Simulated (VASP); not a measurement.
# AgF (strained zincblende): one PBE single-point calculation in two programs

```xyz
2
Lattice="0.0000 2.6742 2.7277 2.6742 0.0000 2.7277 2.6742 2.6742 0.0000" Properties=species:S:1:pos:R:3 pbc="T T T"
Ag    0.0000    0.0000    0.0000
F     1.3371    1.3371    1.3638
```

Each program uses its own PAW datasets. VASP's cell holds 18 valence electrons and the unnamed code's 26. The unnamed code's stress includes a Pulay correction; VASP's doesn't.

Cutoffs: 520 eV in VASP, 420 eV in the unnamed code. k meshes: 8×8×8 and 8×8×8.

```json
{"": "gap between bands v and c", "VASP": "0.10 eV", "unnamed code": "0.11 eV"}
{"": "least direct gap", "VASP": "0.10 eV", "unnamed code": "0.11 eV"}
{"": "pressure", "VASP": "1.8 GPa", "unnamed code": "2.0 GPa"}
```

Band v is the last that the valence electrons fill when counted band by band, and c is the next. Levels in eV from the top of v, the unnamed code:

```json
{"point": "Γ", "v−1": "0.00", "v": "0.00", "c": "0.11", "c+1": "12.95"}
{"point": "X", "v−1": "-0.71", "v": "-0.71", "c": "5.66", "c+1": "6.23"}
{"point": "K", "v−1": "-0.78", "v": "-0.54", "c": "6.17", "c+1": "6.69"}
{"point": "L", "v−1": "-0.36", "v": "-0.36", "c": "4.46", "c+1": "5.55"}
{"point": "W", "v−1": "-1.07", "v": "-0.44", "c": "6.43", "c+1": "6.96"}
```

VASP:

```json
{"point": "Γ", "v−1": "0.00", "v": "0.00", "c": "0.10", "c+1": "12.93"}
{"point": "X", "v−1": "-0.71", "v": "-0.71", "c": "5.65", "c+1": "6.22"}
{"point": "K", "v−1": "-0.78", "v": "-0.54", "c": "6.16", "c+1": "6.68"}
{"point": "L", "v−1": "-0.36", "v": "-0.36", "c": "4.45", "c+1": "5.54"}
{"point": "W", "v−1": "-1.07", "v": "-0.44", "c": "6.42", "c+1": "6.95"}
```

Run time: the PBE single point behind this (2 atoms in its input) took 30 s of wall time on one MPI rank of Intel Xeon Platinum 8488C. Launch command: `mpirun -np 1 vasp_std`. The host was shared with other jobs.
